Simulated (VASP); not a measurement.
Consider the following.

```yaml
crystal:
  lattice:
    - [5.57541, 0.00000, 0.00000]
    - [-2.78771, 4.82845, 0.00000]
    - [0.00000, 0.00000, 4.49001]
  atoms:
    - { symbol: Mn, position: [0.83807, 0.67614, 0.75000] }
    - { symbol: Mn, position: [0.16193, 0.32386, 0.25000] }
    - { symbol: Mn, position: [0.16193, 0.83807, 0.25000] }
    - { symbol: Mn, position: [0.83807, 0.16193, 0.75000] }
    - { symbol: Mn, position: [0.32386, 0.16193, 0.75000] }
    - { symbol: Mn, position: [0.67614, 0.83807, 0.25000] }
    - { symbol: Sn, position: [0.66667, 0.33333, 0.25000] }
    - { symbol: Sn, position: [0.33333, 0.66667, 0.75000] }
```

Calculation: PBEsol GGA, VASP's PBE PAW potentials (set 64) (plane waves; VASP). Run with 300 eV cut-off, 3×3×4 Γ-centred mesh, first-order Methfessel-Paxton smearing of 0.20 eV, potentials Mn_pv Sn_d.

At this cut-off the stress carries a Pulay error, which pulls relaxed volumes low. The run has a spin-polarised start. The Mn moments end ferromagnetically ordered. Other spin orders were not tried in this run. Real Mn3Sn is a non-collinear (triangular) antiferromagnet with almost no net moment, so this is not its ground state. Unless said otherwise, spin-orbit coupling is left out, though it shifts the bands of the heavy elements here.

**Question.** What does the run give for the cell moment, energy per atom (σ→0), pressure, largest force, band gap (on the k-mesh) with the smallest direct gap where there is one?

**Answer.** 
```
Property                                                     Value
------------------------  ----------------------------------------
band gap (on the k-mesh)  none (metal, semimetal or under 0.01 eV)
cell moment                                               17.70 μB
energy per atom (σ→0)                       -781.1 kJ/mol of atoms
pressure                                                 -7.68 GPa
largest force                                           0.135 eV/Å
```

**Question.** Give the moment on each site (PAW-sphere projection).

**Answer.** 
```csv
site,moment (μB)
Mn1,2.92
Mn2,2.92
Mn3,2.92
Mn4,2.92
Mn5,2.92
Mn6,2.92
Sn7,-0.17
Sn8,-0.17
```

Total energies compare only between runs with the same potentials, cut-off and functional.

The structure comes from a computed database's Mn3Sn entry; how it stands against other phases isn't given here. The cell was not relaxed at this level. The k-mesh is coarse (spacing up to 0.43 per Å, 2π included), so the numbers may not be converged in it.
